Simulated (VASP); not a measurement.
Level of theory: PBE GGA, VASP's PBE PAW potentials (set 64) (plane waves; VASP 6.6.1).

Input for VASP

**INCAR**
```
SYSTEM = Ga33As32
PREC = Normal
ENCUT = 400
EDIFF = 1E-5
NELM = 100
ALGO = Fast
LREAL = Auto
LASPH = .TRUE.
ISMEAR = 0
SIGMA = 0.05
GGA = PE
LMAXMIX = 4
LWAVE = .TRUE.
LCHARG = .FALSE.
NELMIN = 4
ISYM = 0
NELECT = 261.0
ISPIN = 2
NUPDOWN = 1
MAGMOM = 65*0.0154
LORBIT = 10
IBRION = 2
ISIF = 2
NSW = 60
EDIFFG = -0.03
```

KPOINTS:
```
Automatic mesh
0
Gamma
1 1 1
0 0 0
```

**POSCAR**
```
Ga33As32
1
   11.5222104216     0.0000000000     0.0000000000
    0.0000000000    11.5222104216    -0.0000000000
   -0.0000000000    -0.0000000000    11.5222104216
Ga As
33 32
Direct
  0.5000000000   0.0000000000   0.0000000000
  0.7500000000   0.2500000000   0.0000000000
  0.7500000000   0.0000000000   0.2500000000
  0.0000000000   0.0000000000   0.0000000000
  0.2500000000   0.2500000000   0.0000000000
  0.5000000000   0.5000000000   0.0000000000
  0.7500000000   0.7500000000   0.0000000000
  0.2500000000   0.0000000000   0.2500000000
  0.4978500000   0.2461890000   0.2537800000
  0.7500000000   0.5000000000   0.2500000000
  0.5000000000   0.0000000000   0.5000000000
  0.7500000000   0.2500000000   0.5000000000
  0.7500000000   0.0000000000   0.7500000000
  0.0000000000   0.5000000000   0.0000000000
  0.2500000000   0.7500000000   0.0000000000
  0.0000000000   0.2500000000   0.2500000000
  0.2472500000   0.5019850000   0.2510400000
  0.5000000000   0.7500000000   0.2500000000
  0.0000000000   0.0000000000   0.5000000000
  0.2535140000   0.2492940000   0.5004610000
  0.4995300000   0.4975620000   0.5034130000
  0.7500000000   0.7500000000   0.5000000000
  0.2500000000   0.0000000000   0.7500000000
  0.5000000000   0.2500000000   0.7500000000
  0.7500000000   0.5000000000   0.7500000000
  0.0000000000   0.7500000000   0.2500000000
  0.0000000000   0.5000000000   0.5000000000
  0.2500000000   0.7500000000   0.5000000000
  0.0000000000   0.2500000000   0.7500000000
  0.2500000000   0.5000000000   0.7500000000
  0.5000000000   0.7500000000   0.7500000000
  0.0000000000   0.7500000000   0.7500000000
  0.3760840000   0.3774530000   0.3753870000
  0.6250000000   0.1250000000   0.1250000000
  0.8750000000   0.3750000000   0.1250000000
  0.8750000000   0.1250000000   0.3750000000
  0.1250000000   0.1250000000   0.1250000000
  0.3740060000   0.3735440000   0.1251170000
  0.6250000000   0.6250000000   0.1250000000
  0.8750000000   0.8750000000   0.1250000000
  0.3712470000   0.1208580000   0.3719240000
  0.6254130000   0.3791350000   0.3785160000
  0.8750000000   0.6250000000   0.3750000000
  0.6250000000   0.1250000000   0.6250000000
  0.8750000000   0.3750000000   0.6250000000
  0.8750000000   0.1250000000   0.8750000000
  0.1250000000   0.6250000000   0.1250000000
  0.3750000000   0.8750000000   0.1250000000
  0.1260410000   0.3729240000   0.3765470000
  0.3759360000   0.6266890000   0.3753570000
  0.6250000000   0.8750000000   0.3750000000
  0.1250000000   0.1250000000   0.6250000000
  0.3760740000   0.3791450000   0.6264650000
  0.6250000000   0.6250000000   0.6250000000
  0.8750000000   0.8750000000   0.6250000000
  0.3750000000   0.1250000000   0.8750000000
  0.6250000000   0.3750000000   0.8750000000
  0.8750000000   0.6250000000   0.8750000000
  0.1250000000   0.8750000000   0.3750000000
  0.1250000000   0.6250000000   0.6250000000
  0.3750000000   0.8750000000   0.6250000000
  0.1250000000   0.3750000000   0.8750000000
  0.3750000000   0.6250000000   0.8750000000
  0.6250000000   0.8750000000   0.8750000000
  0.1250000000   0.8750000000   0.8750000000
```

POTCAR, in this order: Ga As (PBE.64 set). Program: vasp_gam.

Output

### OSZICAR
```
...
   1 F= -.25416123E+03 E0= -.25414243E+03  d E =-.254161E+03  mag=     1.0000
       N       E                     dE             d eps       ncg     rms          rms(c)
DAV:   1    -0.254541768818E+03   -0.38054E+00   -0.52519E+00   728   0.416E+00    0.112E+00
RMM:   2    -0.254575076508E+03   -0.33308E-01   -0.47228E-01   659   0.112E+00    0.424E-01
RMM:   3    -0.254579861797E+03   -0.47853E-02   -0.71079E-02   684   0.435E-01    0.206E-01
RMM:   4    -0.254580118115E+03   -0.25632E-03   -0.10486E-02   682   0.168E-01    0.880E-02
RMM:   5    -0.254580314608E+03   -0.19649E-03   -0.22853E-03   688   0.757E-02    0.481E-02
RMM:   6    -0.254580343124E+03   -0.28516E-04   -0.38594E-04   689   0.328E-02    0.284E-02
RMM:   7    -0.254580351272E+03   -0.81475E-05   -0.11248E-04   585   0.177E-02    0.790E-03
RMM:   8    -0.254580353164E+03   -0.18919E-05   -0.24976E-05   428   0.817E-03
   2 F= -.25458035E+03 E0= -.25456122E+03  d E =-.419128E+00  mag=     1.0000
       N       E                     dE             d eps       ncg     rms          rms(c)
DAV:   1    -0.254621881835E+03   -0.41531E-01   -0.11234E+00   752   0.193E+00    0.527E-01
RMM:   2    -0.254628582028E+03   -0.67002E-02   -0.97771E-02   656   0.523E-01    0.196E-01
RMM:   3    -0.254629577416E+03   -0.99539E-03   -0.14933E-02   684   0.203E-01    0.889E-02
RMM:   4    -0.254629619129E+03   -0.41714E-04   -0.21494E-03   681   0.775E-02    0.377E-02
RMM:   5    -0.254629655312E+03   -0.36183E-04   -0.45834E-04   677   0.349E-02    0.201E-02
RMM:   6    -0.254629660833E+03   -0.55207E-05   -0.72520E-05   527   0.146E-02
   3 F= -.25462966E+03 E0= -.25461047E+03  d E =-.468436E+00  mag=     1.0000
       N       E                     dE             d eps       ncg     rms          rms(c)
DAV:   1    -0.254724977568E+03   -0.95322E-01   -0.35233E+00   664   0.325E+00    0.637E-01
RMM:   2    -0.254742677569E+03   -0.17700E-01   -0.21391E-01   656   0.740E-01    0.197E-01
RMM:   3    -0.254746399698E+03   -0.37221E-02   -0.38617E-02   691   0.307E-01    0.133E-01
RMM:   4    -0.254746436613E+03   -0.36915E-04   -0.42934E-03   676   0.113E-01    0.666E-02
RMM:   5    -0.254746473316E+03   -0.36703E-04   -0.10950E-03   672   0.560E-02    0.227E-02
RMM:   6    -0.254746482818E+03   -0.95014E-05   -0.17484E-04   657   0.227E-02    0.163E-02
RMM:   7    -0.254746484821E+03   -0.20033E-05   -0.65287E-05   542   0.126E-02
   4 F= -.25474648E+03 E0= -.25472722E+03  d E =-.116824E+00  mag=     1.0000
       N       E                     dE             d eps       ncg     rms          rms(c)
DAV:   1    -0.254769180566E+03   -0.22698E-01   -0.67615E+00   664   0.442E+00    0.871E-01
RMM:   2    -0.254803167832E+03   -0.33987E-01   -0.40863E-01   656   0.103E+00    0.265E-01
RMM:   3    -0.254810192893E+03   -0.70251E-02   -0.71486E-02   693   0.431E-01    0.189E-01
RMM:   4    -0.254810436384E+03   -0.24349E-03   -0.95093E-03   672   0.167E-01    0.980E-02
RMM:   5    -0.254810531139E+03   -0.94754E-04   -0.22316E-03   671   0.809E-02    0.335E-02
RMM:   6    -0.254810556068E+03   -0.24929E-04   -0.42201E-04   690   0.346E-02    0.243E-02
RMM:   7    -0.254810561401E+03   -0.53338E-05   -0.12336E-04   595   0.178E-02    0.672E-03
RMM:   8    -0.254810561252E+03    0.14927E-06   -0.21922E-05   416   0.825E-03
   5 F= -.25481056E+03 E0= -.25479130E+03  d E =-.180900E+00  mag=     1.0000
       N       E                     dE             d eps       ncg     rms          rms(c)
DAV:   1    -0.254847109766E+03   -0.36548E-01   -0.11695E+00   680   0.199E+00    0.403E-01
RMM:   2    -0.254852248047E+03   -0.51383E-02   -0.71193E-02   656   0.481E-01    0.146E-01
RMM:   3    -0.254853262013E+03   -0.10140E-02   -0.12265E-02   695   0.193E-01    0.800E-02
RMM:   4    -0.254853271990E+03   -0.99766E-05   -0.14074E-03   665   0.706E-02    0.349E-02
RMM:   5    -0.254853300417E+03   -0.28428E-04   -0.38889E-04   667   0.353E-02    0.142E-02
RMM:   6    -0.254853305481E+03   -0.50641E-05   -0.82717E-05   552   0.152E-02
   6 F= -.25485331E+03 E0= -.25483403E+03  d E =-.427442E-01  mag=     1.0000
       N       E                     dE             d eps       ncg     rms          rms(c)
DAV:   1    -0.254857659673E+03   -0.43593E-02   -0.30619E-01   704   0.102E+00    0.209E-01
RMM:   2    -0.254859061098E+03   -0.14014E-02   -0.19127E-02   656   0.250E-01    0.745E-02
RMM:   3    -0.254859329121E+03   -0.26802E-03   -0.32418E-03   693   0.100E-01    0.412E-02
RMM:   4    -0.254859329581E+03   -0.45985E-06   -0.37925E-04   663   0.366E-02    0.180E-02
RMM:   5    -0.254859337127E+03   -0.75465E-05   -0.10446E-04   641   0.182E-02    0.759E-03
RMM:   6    -0.254859338210E+03   -0.10823E-05   -0.19655E-05   417   0.779E-03
   7 F= -.25485934E+03 E0= -.25484006E+03  d E =-.487770E-01  mag=     1.0000
       N       E                     dE             d eps       ncg     rms          rms(c)
DAV:   1    -0.254867605190E+03   -0.82681E-02   -0.34402E-01   680   0.109E+00    0.184E-01
RMM:   2    -0.254869057714E+03   -0.14525E-02   -0.18089E-02   656   0.243E-01    0.610E-02
RMM:   3    -0.254869374820E+03   -0.31711E-03   -0.32137E-03   695   0.101E-01    0.395E-02
RMM:   4    -0.254869388304E+03   -0.13484E-04   -0.42173E-04   661   0.386E-02    0.172E-02
RMM:   5    -0.254869397469E+03   -0.91647E-05   -0.10827E-04   628   0.187E-02    0.772E-03
RMM:   6    -0.254869398648E+03   -0.11787E-05   -0.19453E-05   436   0.784E-03
   8 F= -.25486940E+03 E0= -.25485012E+03  d E =-.100604E-01  mag=     1.0000
       N       E                     dE             d eps       ncg     rms          rms(c)
DAV:   1    -0.254871018299E+03   -0.16208E-02   -0.18911E-01   720   0.808E-01    0.138E-01
RMM:   2    -0.254871828273E+03   -0.80997E-03   -0.10078E-02   656   0.181E-01    0.456E-02
RMM:   3    -0.254872002855E+03   -0.17458E-03   -0.17855E-03   694   0.752E-02    0.293E-02
RMM:   4    -0.254872010389E+03   -0.75341E-05   -0.23809E-04   657   0.289E-02    0.129E-02
RMM:   5    -0.254872015249E+03   -0.48607E-05   -0.59492E-05   500   0.140E-02
   9 F= -.25487202E+03 E0= -.25485274E+03  d E =-.126770E-01  mag=     1.0000
       N       E                     dE             d eps       ncg     rms          rms(c)
DAV:   1    -0.254875436891E+03   -0.34265E-02   -0.30933E-01   664   0.103E+00    0.169E-01
RMM:   2    -0.254876907403E+03   -0.14705E-02   -0.17729E-02   656   0.239E-01    0.574E-02
RMM:   3    -0.254877233166E+03   -0.32576E-03   -0.31860E-03   690   0.998E-02    0.387E-02
RMM:   4    -0.254877248689E+03   -0.15523E-04   -0.42542E-04   671   0.383E-02    0.177E-02
RMM:   5    -0.254877256244E+03   -0.75549E-05   -0.10628E-04   617   0.187E-02    0.683E-03
RMM:   6    -0.254877257434E+03   -0.11897E-05   -0.18193E-05   423   0.775E-03
  10 F= -.25487726E+03 E0= -.25485799E+03  d E =-.524218E-02  mag=     1.0000
       N       E                     dE             d eps       ncg     rms          rms(c)
DAV:   1    -0.254877411052E+03   -0.15481E-03   -0.65966E-02   720   0.474E-01    0.785E-02
RMM:   2    -0.254877731220E+03   -0.32017E-03   -0.38445E-03   656   0.112E-01    0.267E-02
RMM:   3    -0.254877800648E+03   -0.69428E-04   -0.68729E-04   690   0.465E-02    0.179E-02
RMM:   4    -0.254877803739E+03   -0.30908E-05   -0.94308E-05   572   0.179E-02
  11 F= -.25487780E+03 E0= -.25485854E+03  d E =-.578849E-02  mag=     1.0000
       N       E                     dE             d eps       ncg     rms          rms(c)
DAV:   1    -0.254878545037E+03   -0.74439E-03   -0.11732E-01   656   0.626E-01    0.111E-01
RMM:   2    -0.254879133885E+03   -0.58885E-03   -0.71623E-03   656   0.149E-01    0.358E-02
RMM:   3    -0.254879261278E+03   -0.12739E-03   -0.12898E-03   694   0.617E-02    0.238E-02
RMM:   4    -0.254879267043E+03   -0.57646E-05   -0.17110E-04   661   0.236E-02    0.120E-02
RMM:   5    -0.254879268570E+03   -0.15267E-05   -0.37012E-05   467   0.114E-02
  12 F= -.25487927E+03 E0= -.25485999E+03  d E =-.146483E-02  mag=     1.0000
```

OUTCAR:
```
------------------------ aborting loop because EDIFF is reached ----------------------------------------
  FORCE on cell =-STRESS in cart. coord.  units (eV):
  Direction    XX          YY          ZZ          XY          YZ          ZX
  --------------------------------------------------------------------------------------
  Total       41.4876755     41.4243923     41.4879550      0.0412997     -0.0593090      0.1110331
  in kB       43.4532515     43.3869700     43.4535442      0.0432563     -0.0621189      0.1162935
  external PRESSURE =      43.4312552 kB  Pullay stress =       0.0000000 kB
  volume of cell :     1529.70
      direct lattice vectors                 reciprocal lattice vectors
    11.522210422  0.000000000  0.000000000     0.086788903  0.000000000  0.000000000
     0.000000000 11.522210422  0.000000000     0.000000000  0.086788903  0.000000000
     0.000000000  0.000000000 11.522210422     0.000000000  0.000000000  0.086788903
  FREE ENERGIE OF THE ION-ELECTRON SYSTEM (eV)
  ---------------------------------------------------
  free  energy   TOTEN  =      -254.8792685696 eV

  energy  without entropy=     -254.8407088375  energy(sigma->0) =     -254.85998870

 total charge

# of ion       s       p       d       tot
------------------------------------------
    1        1.092   1.153   0.129   2.375
    2        1.092   1.154   0.129   2.375
    3        1.092   1.155   0.130   2.376
    4        1.090   1.144   0.128   2.362
    5        1.092   1.130   0.125   2.347
    6        1.092   1.130   0.125   2.347
    7        1.090   1.144   0.128   2.362
    8        1.091   1.131   0.125   2.348
    9        1.128   1.084   0.132   2.344
   10        1.091   1.130   0.125   2.347
   11        1.092   1.132   0.126   2.349
   12        1.092   1.131   0.125   2.348
   13        1.089   1.144   0.128   2.362
   14        1.092   1.154   0.130   2.377
   15        1.092   1.154   0.130   2.376
   16        1.092   1.131   0.125   2.348
   17        1.129   1.082   0.132   2.343
   18        1.092   1.130   0.125   2.347
   19        1.092   1.153   0.129   2.375
   20        1.128   1.085   0.132   2.345
   21        1.130   1.083   0.132   2.345
   22        1.092   1.155   0.130   2.378
   23        1.092   1.154   0.129   2.376
   24        1.092   1.131   0.125   2.349
   25        1.092   1.155   0.130   2.378
   26        1.092   1.154   0.130   2.376
   27        1.092   1.131   0.125   2.348
   28        1.092   1.130   0.125   2.347
   29        1.092   1.154   0.130   2.376
   30        1.091   1.131   0.125   2.348
   31        1.092   1.155   0.130   2.377
   32        1.090   1.144   0.128   2.362
   33        1.348   0.773   0.123   2.244
   34        1.232   1.591   0.026   2.849
   35        1.222   1.586   0.025   2.833
   36        1.222   1.586   0.025   2.833
   37        1.213   1.596   0.025   2.834
   38        1.232   1.551   0.026   2.809
   39        1.213   1.596   0.025   2.834
   40        1.220   1.597   0.026   2.843
   41        1.232   1.552   0.026   2.810
   42        1.232   1.551   0.026   2.809
   43        1.222   1.586   0.025   2.833
   44        1.213   1.595   0.025   2.834
   45        1.222   1.587   0.025   2.833
   46        1.220   1.597   0.026   2.843
   47        1.232   1.592   0.026   2.850
   48        1.222   1.586   0.025   2.833
   49        1.232   1.551   0.026   2.809
   50        1.232   1.550   0.026   2.809
   51        1.222   1.587   0.025   2.833
   52        1.232   1.591   0.026   2.849
   53        1.232   1.552   0.026   2.810
   54        1.232   1.593   0.026   2.851
   55        1.220   1.597   0.026   2.843
   56        1.222   1.586   0.025   2.833
   57        1.222   1.586   0.025   2.833
   58        1.220   1.597   0.026   2.843
   59        1.222   1.586   0.025   2.833
   60        1.213   1.596   0.025   2.834
   61        1.222   1.586   0.025   2.833
   62        1.222   1.586   0.025   2.833
   63        1.222   1.586   0.025   2.833
   64        1.220   1.597   0.026   2.843
   65        1.220   1.597   0.026   2.843
--------------------------------------------------
tot         75.593  87.778   5.031 168.402

 magnetization (x)

# of ion       s       p       d       tot
------------------------------------------
    1        0.008   0.002   0.001   0.011
    2        0.008   0.002   0.001   0.011
    3        0.008   0.002   0.001   0.011
    4        0.008   0.002   0.000   0.011
    5        0.010   0.004   0.000   0.015
    6        0.010   0.004   0.000   0.015
    7        0.009   0.002   0.000   0.012
    8        0.010   0.004   0.000   0.014
    9        0.008   0.003   0.001   0.013
   10        0.010   0.004   0.000   0.014
   11        0.010   0.004   0.000   0.015
   12        0.010   0.004   0.000   0.015
   13        0.008   0.002   0.000   0.011
   14        0.008   0.002   0.001   0.011
   15        0.008   0.002   0.001   0.011
   16        0.010   0.004   0.000   0.015
...
```
(Selected blocks of OUTCAR.)

**CONTCAR**
```
Ga33As32
   1.00000000000000
    11.5222104216000005    0.0000000000000000    0.0000000000000000
     0.0000000000000000   11.5222104216000005    0.0000000000000000
     0.0000000000000000    0.0000000000000000   11.5222104216000005
  Ga              As
    33    32
Direct
     0.4998252258612880    0.9976147990958018    0.9977540126098045
     0.7525226484654368    0.2501548854403581    0.9978180492607699
     0.7524773126540820    0.9974523313267307    0.2502835699385943
     0.9995071860324415    0.9997041316566335    0.9996567252918400
     0.2488112260712902    0.2487656941276362    0.9994411643583870
     0.5011693457463952    0.5009778980874410    0.9994123515778767
     0.7502309322935147    0.7502572597943999    0.9997756704410330
     0.2485487700564854    0.9988653087904696    0.2488079462817762
     0.5096082154407204    0.2396907874802577    0.2409843099659955
     0.7507419329624067    0.5010782110726845    0.2489603367976485
     0.5010985637008636    0.9986018203371576    0.5012372729727520
     0.7508803150423867    0.2488452555119686    0.5013841893439467
     0.7500607803521799    0.9997862410508678    0.7502152350390018
     0.9974278264643837    0.4997368180297026    0.9976346460414310
     0.2502279995550587    0.7524747605472419    0.9976316143704888
     0.9990607689260934    0.2485640744173773    0.2490223865245811
     0.2392432741058277    0.5102570548835985    0.2399856257580686
     0.5012971903464640    0.7508684576091330    0.2488099274307217
     0.9977436735071115    0.9977135416670512    0.5000082064271177
     0.2409038579111305    0.2402811665368919    0.5100052854723388
     0.5100965936319500    0.5102999565160535    0.5111102981187635
     0.7525172355563609    0.7524457576794924    0.4999347162028903
     0.2501171530323383    0.9975423111950260    0.7525760488069420
     0.5013826426307113    0.2486566666419401    0.7514222132118069
     0.7525136480757947    0.4998053962324360    0.7526388563867723
     0.9973309596832644    0.7524771664845967    0.2503381394391001
     0.9989310220314305    0.5010400321196156    0.5015281855855908
     0.2486947233797246    0.7509273227327784    0.5013736298555990
     0.9975469073412877    0.2500869280671913    0.7526182029134109
     0.2485681723639301    0.5012033981111839    0.7513473257623997
     0.4997872142288450    0.7524952376341896    0.7527063288443319
     0.9996134059785832    0.7503771444903738    0.7503436226939352
     0.3752693096629001    0.3763412255815359    0.3754337089405325
     0.6321048627775020    0.1179184118763993    0.1182235479981151
     0.8750493329674065    0.3749461440198599    0.1248457068945704
     0.8749261443776172    0.1245532716918385    0.3751636576639568
     0.1243462996911090    0.1243378276696205    0.1245401371919222
     0.3749131070897599    0.3750061955420232    0.1247506347438423
     0.6255902006421632    0.6254924316045825    0.1244935325914074
     0.8749485633055428    0.8749837792927370    0.1243516675313180
     0.3748708694916389    0.1239095262527123    0.3752992719512482
     0.6255363953755267    0.3751110706652476    0.3753584719960819
     0.8749145181118775    0.6252480525876805    0.3752260022027430
     0.6253378195556676    0.1244014257728496    0.6254669039130902
     0.8749332866465585    0.3749172713065242    0.6256317084111462
     0.8748584141922007    0.1242506735899481    0.8750233634042732
     0.1174921482289502    0.6324628598236693    0.1177102905284237
     0.3749713064348563    0.8749611111597716    0.1247575226366213
     0.1243165894253242    0.3749244811498741    0.3752164776772589
     0.3750294074926246    0.6255731796901037    0.3751766944136449
     0.6254556425818968    0.8748600914637514    0.3751094507647500
     0.1181041840377994    0.1180670728156007    0.6322466798508047
     0.3751743504987211    0.3751214372927399    0.6264231281089017
     0.6324643061587084    0.6324744857057060    0.6326136904546773
     0.8749708201639389    0.8750899135676614    0.6257475046311524
     0.3749636812506069    0.1245480286001728    0.8751653492951448
     0.6255109135775244    0.3749889256819783    0.8751754125467721
     0.8749782956154790    0.6257032233172592    0.8750528762195822
     0.1245338383310963    0.8749222977755299    0.3750624042589657
     0.1243796205207584    0.6255131286055479    0.6256879015304860
     0.3750113050631185    0.8748807406829876    0.6255789283232664
     0.1245240475765324    0.3748883799289013    0.8752805294592815
     0.3750447985869383    0.6253140759601623    0.8752178463085939
     0.6256914141837766    0.8750388591900978    0.8751037526721682
     0.1242424829541065    0.8749805847666446    0.8751061511595564
```

The cell is charged, with a uniform compensating background. The supercell is sampled at Γ alone, which is coarse: total energies, pressure and levels can be off, energies of defects by several tenths of an eV.

The cell is a supercell with a defect, built from GaAs (zinc blende): Ga_i (Ga interstitial), charge -2. This is the charge of the cell, not a bound charge state of the defect: the unpaired electron is spread almost evenly over the Ga sites, far ones included, as in a conduction-band state of the host. The total energy has no correction for the charge's periodic images. The pressure of a charged cell also depends on the arbitrary zero of the average potential, so the value printed here is not the physical stress caused by the interstitial.
